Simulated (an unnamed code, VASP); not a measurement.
# Cross-check of Ga2Se3 (alpha-Ga2Se3 ferroelectric layer monolayer) between VASP and the unnamed code, part 2 of 2

Aim: how closely do two programs agree when they are given the same cell, functional and k mesh? Of the first pair: The structure shown is the start of the unnamed-code relaxation below; VASP solves that cell, so the two are compared at the walk's first step.

VASP 6.6.1 and the unnamed code.

So far: The structure; the unnamed code: relaxation, PBE with D3(BJ); VASP: single point, PBE with D3(BJ), start cell, pair 1.

### 3. VASP: single point, PBE with D3(BJ), start cell, pair 1 (continued)

Level of this step: PBE with D3(BJ); plane waves and PAW (Se, Ga_d) (VASP).

Numbers of over 12 decimals in the logs are rounded to 6 here.

Parts of OUTCAR (step 3):

```text
ion  position               nearest neighbor table
   1  0.000  0.000  0.244-   4 2.54   4 2.54   4 2.54
   2  0.333  0.667  0.343-   4 2.42   5 2.77   5 2.77   5 2.77
   3  0.000  0.000  0.421-   5 2.55   5 2.55   5 2.55
   4  0.333  0.667  0.277-   2 2.42   1 2.54   1 2.54   1 2.54
   5  0.667  0.333  0.388-   3 2.55   3 2.55   3 2.55   2 2.77   2 2.77   2 2.77

  LATTYP: Found a hexagonal cell.
 ALAT       =     3.8400000000
 C/A-ratio  =     9.6198690104

 Subroutine GETGRP returns: Found  6 space group operations
 (whereof  6 operations were pure point group operations)

The static configuration has the point symmetry C_3v.

 Found     19 irreducible k-points:

   k-points           NKPTS =     19   k-points in BZ     NKDIM =     19   number of bands    NBANDS=     28

   dimension x,y,z NGX =    28 NGY =   28 NGZ =  250
   dimension x,y,z NGXF=    56 NGYF=   56 NGZF=  500

   ENCUT  =  400.0 eV  29.40 Ry    5.42 a.u.   6.26  6.26 60.24*2*pi/ulx,y,z

   NELECT =      44.0000    total number of electrons

 k-points in reciprocal lattice and weights: Automatic mesh
   0.00000000  0.00000000  0.00000000       0.007
   0.08333333  0.00000000  0.00000000       0.042
   0.16666667  0.00000000  0.00000000       0.042
   0.25000000  0.00000000  0.00000000       0.042
   0.33333333  0.00000000  0.00000000       0.042
   0.41666667  0.00000000  0.00000000       0.042
   0.50000000  0.00000000  0.00000000       0.021
   0.08333333  0.08333333  0.00000000       0.042
   0.16666667  0.08333333  0.00000000       0.083
[...]
0.33333333  0.25000000  0.00000000       0.083
   0.33333333  0.33333333  0.00000000       0.014

 dipolmoment           0.000000      0.000000      0.063199 electrons x Angstroem

 average (electrostatic) potential at core
       1 -61.6778       2 -60.8345       3 -60.8201       4 -73.8990       5 -73.3746

 E-fermi :  -2.7346

 k-point     1 :       0.0000    0.0000    0.0000
  band No.  band energies     occupation
    ...
     18      -4.5325      2.00000
     19      -3.7307      2.00000
     20      -3.7307      2.00000
     21      -3.3424      1.99999
     22      -3.3424      1.99999
     23      -2.3326      0.00064
     24      -1.4393      0.00000
     25       0.3938      0.00000
     26       1.2809      0.00000
     27       1.3096      0.00000
    ...

 k-point     2 :       0.0833    0.0000    0.0000
  band No.  band energies     occupation
    ...
     18      -4.6362      2.00000
     19      -4.2992      2.00000
     20      -3.9454      2.00000
     21      -3.6019      2.00000
     22      -3.2692      1.99995
     23      -1.9293      0.00000
     24      -1.0266      0.00000
     25       0.7226      0.00000
     26       0.9051      0.00000
     27       1.4425      0.00000
    ...

 k-point     3 :       0.1667    0.0000    0.0000
  band No.  band energies     occupation
    ...
     18      -4.8943      2.00000
     19      -4.6254      2.00000
     20      -4.3323      2.00000
     21      -4.1237      2.00000
     22      -3.2493      1.99993
     23      -1.4875      0.00000
     24      -0.6926      0.00000
     25       0.4140      0.00000
     26       1.1862      0.00000
     27       1.7140      0.00000
    ...

 Edisp (eV)   -1.22499

  Total      -2.04098    -2.04098    -3.80789     0.00000     0.00000     0.00000
  in kB      -6.93196    -6.93196   -12.93308     0.00000     0.00000     0.00000
  external pressure =       -8.93 kB  Pullay stress =        0.00 kB

  energy-cutoff  :      400.00
  volume of cell :      471.73
      direct lattice vectors                 reciprocal lattice vectors
     3.840000000  0.000000000  0.000000000     0.260416667  0.150351612  0.000000000
    -1.920000000  3.325538000  0.000000000     0.000000000  0.300703225  0.000000000
     0.000000000  0.000000000 36.940297000     0.000000000  0.000000000  0.027070708

 POSITION                                       TOTAL-FORCE (eV/Angst)
 -----------------------------------------------------------------------------------
      0.00000      0.00000      9.00000         0.000000      0.000000      0.757858
      0.00000      2.21702     12.65952        -0.000000     -0.000000     -0.216413
      0.00000      0.00000     15.57015         0.000000     -0.000000     -0.199309
      0.00000      2.21702     10.23952         0.000000     -0.000000     -0.059440
      1.92000      1.10851     14.32015        -0.000000     -0.000000     -0.282696
 -----------------------------------------------------------------------------------
    total drift:                               -0.000001      0.000145     -0.002699

  FREE ENERGIE OF THE ION-ELECTRON SYSTEM (eV)
  ---------------------------------------------------
  free  energy   TOTEN  =       -20.0145864580 eV

  energy  without entropy=      -20.0145802858  energy(sigma->0) =      -20.01458337

 vacuum level on the upper side and lower side of the slab         2.622         1.726

 total charge
# of ion       s       p       d       tot
------------------------------------------
    1        1.473   2.311   0.024   3.808
    2        1.470   2.327   0.025   3.823
    3        1.475   2.313   0.025   3.813
    4        0.865   0.654  10.000  11.519
    5        0.815   0.610  10.017  11.442
--------------------------------------------------
tot          6.098   8.216  20.091  34.405

[... 3 further parts left out ...]
```

### 4. Side by side

Known differences besides the potentials themselves: the unnamed code cuts the interaction across the vacuum, VASP repeats the sheet with a dipole correction (LDIPOL); the data sets hold 74 valence electrons in the unnamed code (on its default PAW (the set named soft_2) files) and 44 in VASP; the cutoff is 420 eV in the unnamed code and 400 eV in VASP. Total energies have different zeros and are not compared.

Forces (eV/Å; atoms numbered as in POSCAR):

```
atom       unnamed x, y, z          VASP x, y, z
 Se1   0.000, 0.000, 0.778   0.000, 0.000, 0.758
 Se2  0.000, 0.000, -0.225  0.000, 0.000, -0.216
 Se3  0.000, 0.000, -0.218  0.000, 0.000, -0.199
 Ga4  0.000, 0.000, -0.061  0.000, 0.000, -0.059
 Ga5  0.000, 0.000, -0.275  0.000, 0.000, -0.283
```

The forces differ by 7.6 meV/Å r.m.s., which is 3.4 % of the r.m.s. force of 0.223 eV/Å (both taken over all components). Where the cell holds vacuum, a pressure given here is an average over it and none of the material.

### 5. The unnamed code: relaxation, PBE with D3(BJ)

This run makes the geometry at which the two programs are then compared.

The structure compared here is the end of the unnamed-code relaxation.

This is the run of step 2 again, met here at its other cell.

### 6. VASP: single point, PBE with D3(BJ), relaxed cell, pair 2

The same cell, functional, mesh and smearing now go to VASP, with its own data sets.

The input, INCAR:

```
SYSTEM = Ga2Se3
PREC = Accurate
ENCUT = 400
EDIFF = 1E-06
NELM = 120
ISMEAR = -1
SIGMA = 0.05
LREAL = .FALSE.
ALGO = Normal
GGA = PE
IVDW = 12
NBANDS = 28
LORBIT = 11
LWAVE = .FALSE.
LCHARG = .FALSE.
ISIF = 2
LDIPOL = .TRUE.
IDIPOL = 3
DIPOL = 0.5 0.5 0.335
LVHAR = .TRUE.
LASPH = .TRUE.
GGA_COMPAT = .FALSE.
EFERMI = MIDGAP
NELMDL = -8
KPAR = 2
```

The input, POSCAR:

```
Ga2Se3
1.0
    3.7913536589      0.0000000000      0.0000000000
   -1.8956768295      3.2834085834      0.0000000000
    0.0000000000      0.0000000000     36.9402968926
Se Ga
3 2
Direct
    0.0000000000      0.0000000000      0.2474845416
    0.3333333333      0.6666666667      0.3421197813
    0.0000000000      0.0000000000      0.4191480108
    0.3333333333      0.6666666667      0.2787236908
    0.6666666667      0.3333333333      0.3852048729
```

The input, KPOINTS:

```
Automatic mesh
0
Gamma
12 12 1
0 0 0
```

The projector-augmented-wave data sets are Se and Ga_d (PBE family, release 64).

The run is started by

```console
$ mpirun -np 2 vasp_std
```

Log:

```text
[... set-up lines as in an earlier step ...]
 entering main loop
       N       E                     dE             d eps       ncg     rms          rms(c)
DAV:   1     0.286102796152E+03    0.28610E+03   -0.16311E+04  1256   0.109E+03
DAV:   2     0.177805582533E+02   -0.26832E+03   -0.26356E+03  1412   0.254E+02
DAV:   3    -0.178453823942E+02   -0.35626E+02   -0.35267E+02  1416   0.985E+01
DAV:   4    -0.193446873696E+02   -0.14993E+01   -0.14959E+01  1444   0.233E+01
[...]
DAV:  24    -0.188256228662E+02   -0.27185E-05   -0.46303E-08   836   0.950E-04    0.355E-04
DAV:  25    -0.188256239216E+02   -0.10554E-05   -0.16771E-08   780   0.776E-04    0.139E-04
DAV:  26    -0.188256246583E+02   -0.73670E-06   -0.15374E-08   760   0.598E-04
   1 F= -.20115710E+02 E0= -.20115709E+02  d E =-.203752E-05
```

OUTCAR, selected parts (step 6):

```text
 Edisp (eV)   -1.29008

  Total      -0.03547    -0.03547    -0.00338     0.00000     0.00000     0.00000
  in kB      -0.12359    -0.12359    -0.01179     0.00000     0.00000     0.00000
  external pressure =       -0.09 kB  Pullay stress =        0.00 kB

 POSITION                                       TOTAL-FORCE (eV/Angst)
 -----------------------------------------------------------------------------------
      0.00000      0.00000      9.14215         0.000000     -0.000000     -0.025192
     -0.00000      2.18894     12.63801         0.000000     -0.000000      0.007211
      0.00000      0.00000     15.48345        -0.000000     -0.000000      0.020398
     -0.00000      2.18894     10.29614         0.000000      0.000000      0.006295
      1.89568      1.09447     14.22958        -0.000000     -0.000000     -0.008712
 -----------------------------------------------------------------------------------
    total drift:                               -0.000000     -0.000000     -0.000060

  FREE ENERGIE OF THE ION-ELECTRON SYSTEM (eV)
  ---------------------------------------------------
  free  energy   TOTEN  =       -20.1157095228 eV

  energy  without entropy=      -20.1157074853  energy(sigma->0) =      -20.11570850

[... 1 part as in an earlier step ...]

[... 2 further parts left out ...]
[key lines of the parts left out:]
E-fermi :  -2.6257
```

### 7. Comparison

What differs besides the data sets and the points named for the pairs above, as far as they apply: the data sets hold 74 valence electrons in the unnamed code (on its default PAW (the set named soft_2) files) and 44 in VASP. Total energies have different zeros and are not compared.

Compared:

```
              quantity  unnamed  VASP  difference
gap on the k mesh (eV)   1.041  1.030      +0.012
```

The largest component of a force difference here is 24 meV/Å. A gap on the mesh is an upper bound, since the band edges may lie between its points. Where the cell holds vacuum, a pressure given here is an average over it and none of the material.

### 8. Summary of results

| Property | Result |
| --- | --- |
| r.m.s. force difference (single point, PBE with D3(BJ), start cell, pair 1) | 3.4 % of the r.m.s. force |
| difference in gap on the k mesh (single point, PBE with D3(BJ), relaxed cell, pair 2) | 0.012 eV |
| r.m.s. force difference (single point, PBE with D3(BJ), relaxed cell, pair 2) | 8.3 meV/Å |

**Reading.** The r.m.s. force difference is 3.4 % of the r.m.s. force (single point, PBE with D3(BJ), start cell, pair 1), beyond the 3 % picked in this series as the mark of a large difference. The data sets hold unlike numbers of valence electrons (74 in the unnamed code and 44 in VASP), so part of the differences may come from the potentials. Such differences can come from data sets, numerical settings and the points named under the comparisons, not from the functional's error against experiment.

[Lines on the potential files, build, host, timing and source positions are cut from VASP's logs without a mark.]

[Logs are printed without paths, hosts, clocks, repeated set-up lines and the standing remarks that a program may print on its own settings, such as how far it seeks lower states.]

[Hosts, paths, dates, database ids (printed as entryN), source tags and the programs' standing remarks are cut or masked in the printed files.]

[VASP runs that did not converge can be left out without a line of their own.]
